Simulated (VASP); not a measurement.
# FeP in VASP: single point with r2SCAN

Aim: the single point of FeP with r2SCAN.

All numbers are computed with VASP 6.6.1; they aren't measurements. Logs are shortened: lines on timing, memory, paths and dates and some standing lists are left out, and cuts for length are marked.

## 1. The slab as given

The cell holds a slab with vacuum, 16 atoms: a = 6.847 Å, b = 5.943 Å, c = 13.432 Å, α = 90.00°, β = 90.00°, γ = 75.25°.

The cell was built by a generator and needn't be a form met in nature.

## 2. Single point, r2SCAN

The input, POSCAR:

```
FeP
1.0
   -6.8473440000      0.0000000000      0.0000000000
   -1.5126630000      5.7468340000      0.0000000000
    0.0000000000      0.0000000000    -13.4318390000
Fe P
8 8
Direct
    0.8172100000      0.0448950000      0.9695040000
    0.0243040000      0.2506910000      0.7731680000
    0.3845090000      0.6670820000      0.8649420000
    0.5976580000      0.9004790000      0.6999420000
    0.8646350000      0.6712380000      0.8549840000
    0.0324550000      0.8953640000      0.6686670000
    0.2545230000      0.0873050000      0.9556660000
    0.4164570000      0.3284990000      0.7639990000
    0.5266980000      0.9926080000      0.8751300000
    0.7404270000      0.2077850000      0.6892350000
    0.0733520000      0.8901470000      0.8379820000
    0.2281250000      0.1370930000      0.6452380000
    0.2108300000      0.4291250000      0.9002920000
    0.3615610000      0.6692740000      0.7167490000
    0.7182690000      0.3203550000      0.8656340000
    0.8696820000      0.6064330000      0.6796550000
```

The input, INCAR.step1:

```
  PREC = Accurate
  ENCUT = 520
  ISMEAR = -1
  SIGMA = 0.1
  LREAL = Auto
  LASPH = T
  NELM = 100
  NBANDS = 66
  GGA = PE
  ALGO = Normal
  EDIFF = 1E-4
  LWAVE = T
  LCHARG = F
```

The input, INCAR.step2:

```
  PREC = Accurate
  ENCUT = 520
  EDIFF = 1E-7
  ISMEAR = -1
  SIGMA = 0.1
  LREAL = Auto
  LASPH = T
  NELM = 100
  ALGO = Normal
  ISIF = 2
  LWAVE = F
  LCHARG = F
  METAGGA = R2SCAN
  LMIXTAU = T
  NBANDS = 66
  ISTART = 1
```

The input, KPOINTS:

```
Automatic mesh
0
Gamma
  3 3 1
  0.5 0.5 0
```

Potentials or basis: VASP PAW PBE potentials, release 64 (Fe, P).

Started as:

```console
cat potpaw_PBE.64/Fe/POTCAR potpaw_PBE.64/P/POTCAR > POTCAR
cp INCAR.step1 INCAR
mpirun -np 1 vasp_std > vasp.out
cp INCAR.step2 INCAR
mpirun -np 1 vasp_std > vasp.out
```

OUTCAR:

```text
PREC = Accurate
   ENCUT = 520
   EDIFF = 1E-7
   ISMEAR = -1
   LREAL = Auto
   LASPH = T
   NELM = 100
   ISIF = 2
   METAGGA = R2SCAN
   ISTART = 1

 ion  position               nearest neighbor table
   1  0.817  0.045  0.970-  15 2.13   9 2.44  11 2.49   5 2.65   7 3.07
   2  0.024  0.251  0.773-  12 2.21  11 2.26  10 2.32  15 2.38  16 2.46  13 2.52   6 2.52   5 2.69
                             8 2.84   7 2.94
   3  0.385  0.667  0.865-  14 2.00  13 2.12  11 2.23   9 2.38   8 2.39  15 2.66   7 2.72
   4  0.598  0.900  0.700-  16 2.22  10 2.28  14 2.38   9 2.44  12 2.67   8 2.67   5 2.88   6 3.00
[... 12 lines left out ...]
  12  0.228  0.137  0.645-   2 2.21   6 2.22   8 2.50   4 2.67  14 2.86
  13  0.211  0.429  0.900-   7 2.11   3 2.12   8 2.29   5 2.51   2 2.52  11 2.79   9 2.94
  14  0.362  0.669  0.717-   3 2.00   8 2.06   4 2.38   6 2.40  11 2.64  12 2.86
  15  0.718  0.320  0.866-   1 2.13   2 2.38  10 2.46   8 2.47   5 2.54   9 2.61   3 2.66
  16  0.870  0.606  0.680-   4 2.22   6 2.28   5 2.39   2 2.46  10 2.73

  LATTYP: Found a simple monoclinic cell.
 ALAT       =     5.9425794378
 B/A-ratio  =     2.2602708370
 C/A-ratio  =     1.1522511515
 COS(beta)  =    -0.2545465342

  Lattice vectors:

 A1 = (  -1.5126630000,   5.7468340000,   0.0000000000)
 A2 = (   0.0000000000,   0.0000000000,  13.4318390000)
 A3 = (   6.8473440000,   0.0000000000,   0.0000000000)

Analysis of symmetry for initial positions (statically):
=====================================================================
 Subroutine PRICEL returns:
 Original cell was already a primitive cell.

 Routine SETGRP: Setting up the symmetry group for a
 simple monoclinic supercell.

 Subroutine GETGRP returns: Found  1 space group operations
 (whereof  1 operations were pure point group operations)
 out of a pool of  4 trial point group operations.

The static configuration has the point symmetry C_1 .

Analysis of symmetry for dynamics (positions and initial velocities):
=====================================================================
 Subroutine PRICEL returns:
 Original cell was already a primitive cell.

 Routine SETGRP: Setting up the symmetry group for a
 simple monoclinic supercell.

 Subroutine GETGRP returns: Found  1 space group operations
 (whereof  1 operations were pure point group operations)
 out of a pool of  4 trial point group operations.

The dynamic configuration has the point symmetry C_1 .

[... 109 lines left out ...]
   NSW    =      0    number of steps for IOM
   IBRION =     -1    ionic relax: 0-MD 1-quasi-New 2-CG
   NFREE  =      0    steps in history (QN), initial steepest desc. (CG)
   ISIF   =      2    stress and relaxation
   ISYM   =      2    0-nonsym 1-usesym 2-fastsym
   POTIM  = 0.5000    time-step for ionic-motion
   TEBEG  =    0.0;   TEEND  =   0.0 temperature during run
   PSTRESS=    0.0 pullay stress
   NELECT =     104.0000    total number of electrons
   NUPDOWN=      -1.0000    fix difference up-down
   EMIN   =  10.00;   EMAX   =-10.00  energy-range for DOS
   EFERMI =   0.00;   METHOD = LEGACY
   ISMEAR =    -1;   SIGMA  =   0.10  broadening in eV -4-tet -1-fermi 0-gaus
   EFERMI_NEDOS =   21; number of points for ismear=-14 and -15
   IALGO  =     38    algorithm
   IMIX   =      4    mixing-type and parameters
     AMIX     =   0.40;   BMIX     =  1.00
     AMIX_MAG =   1.60;   BMIX_MAG =  1.00
  volume/ion in A,a.u.               =      33.03       222.93
  Fermi-wavevector in a.u.,A,eV,Ry     =   0.952191  1.799379 12.335950  0.906667
  Thomas-Fermi vector in A             =   2.080730
   LORBIT       =      0    0 simple, 1 ext, 2 COOP (PROOUT), +10 PAW based schemes
   METAGGA = R2SCAN    functional components
   LHFCALC =     F    Hartree Fock is set to
   AEXX    =    0.0000 exact exchange contribution
   IVDW    =     0    specifies the selected vdW correction
   LEPSILON=     F    determine dielectric tensor
   LRPA    =     F    only Hartree local field effects (RPA)
 non-spin polarized calculation
  energy-cutoff  :      520.00
  volume of cell :      528.55
 maximum number of plane-waves:     14254
 NGX is ok and might be reduce to    54
   NGX = 25   NGY = 23   NGZ = 49

 number of electron     104.0000002 magnetization

 Free energy of the ion-electron system (eV)
  ---------------------------------------------------
  ext. energy  EPLUGINS =         0.00000000
  ---------------------------------------------------
  free energy    TOTEN  =      -177.37475440 eV

  energy without entropy =     -176.66699424  energy(sigma->0) =     -177.02087432

 E-fermi :   0.3025     XC(G=0):  -6.2261

 val. band max:        0.2832301551   @ k =   0.5000   0.1667   0.0000
 cond. band min:       0.3052636804   @ k =   0.1667   0.1667   0.0000
 fundamental gap:      0.0220335253
 Fermi energy:         0.3025097318

 k-point     1 :       0.1667    0.1667    0.0000
  band No.  band energies     occupation
      1     -13.6283      2.00000
      2     -12.1022      2.00000
      3     -11.4753      2.00000
      4     -10.7105      2.00000
      5     -10.4794      2.00000
      6     -10.2043      2.00000
[... 324 lines left out ...]
     63       2.0767      0.00000
     64       2.2906      0.00000
 [bands above 64 left out]

------------------------ aborting loop because EDIFF is reached ----------------------------------------

  FORCE on cell =-STRESS in cart. coord.  units (eV):
  Direction    XX          YY          ZZ          XY          YZ          ZX
  --------------------------------------------------------------------------------------
  -------------------------------------------------------------------------------------
  Total      -30.1468091    -12.7288513    -15.7566583     -3.4768187      0.4431780     -2.6421915
  in kB      -91.3830515    -38.5845570    -47.7626510    -10.5391685      1.3433913     -8.0091901
  external PRESSURE =     -59.2434198 kB  Pullay stress =       0.0000000 kB

 VOLUME and BASIS-vectors are now :
 -----------------------------------------------------------------------------
  energy-cutoff  :      520.00
  volume of cell :      528.55
      direct lattice vectors                 reciprocal lattice vectors
    -6.847344000  0.000000000  0.000000000    -0.146042027 -0.038440709  0.000000000
    -1.512663000  5.746834000  0.000000000     0.000000000  0.174008854  0.000000000
     0.000000000  0.000000000-13.431839000     0.000000000  0.000000000 -0.074449969

 POSITION                                       TOTAL-FORCE (eV/Angst)
 -----------------------------------------------------------------------------------
     -5.66363      0.25800    -13.02222         0.302005     -0.478563      2.753732
     -0.54563      1.44068    -10.38507         0.129745      1.602510     -0.787194
     -3.64194      3.83361    -11.61776        -1.925411      1.279983     -2.173434
     -5.45449      5.17490     -9.40151         0.431642     -0.252383     -1.590176
     -6.93581      3.85749    -11.48401         0.877591     -0.385381      0.867260
     -1.57661      5.14551     -8.98143         0.639399     -0.151095     -1.577485
[... 8 lines left out ...]
     -5.40282      1.84103    -11.62706         0.007243      1.571119      0.328190
     -6.87234      3.48507     -9.12902        -0.127590      0.447424     -1.228391
 -----------------------------------------------------------------------------------
    total drift:                               -0.004848     -0.000543      0.000637

  FREE ENERGIE OF THE ION-ELECTRON SYSTEM (eV)
  ---------------------------------------------------
  free  energy   TOTEN  =      -177.3747544020 eV

  energy  without entropy=     -176.6669942415  energy(sigma->0) =     -177.02087432
```

Wall time 24 min (1 thread of Intel Xeon Platinum 8488C (Sapphire Rapids), shared host); peak memory 0.67 GiB.

Results:

```
Free energy            : -177.3748 eV
Largest force          : 3.879 eV/Å
Band gap on the k mesh : none (metal or under the smearing width)
```

Forces on the atoms (eV/Å):
```
Fe   0.302 -0.479  2.754
Fe   0.130  1.603 -0.787
Fe  -1.925  1.280 -2.173
Fe   0.432 -0.252 -1.590
Fe   0.878 -0.385  0.867
Fe   0.639 -0.151 -1.577
Fe   1.306 -0.336  1.921
Fe  -0.360 -3.581  0.361
P   -1.751 -1.543  0.063
P    0.107 -0.382 -0.275
P   -0.556  0.436 -1.367
P   -0.937 -0.505 -1.131
P    1.602  0.146  0.602
P    0.254  2.131  3.232
P    0.007  1.571  0.328
P   -0.128  0.447 -1.228
```

Caveat: the k mesh is coarse (spacing up to 0.36 Å⁻¹), so the values aren't converged; the PAW data sets were made with another functional, which shifts forces and pressure a little. Spin polarisation is off, so any magnetic state and its effect on volume and gap are missing.
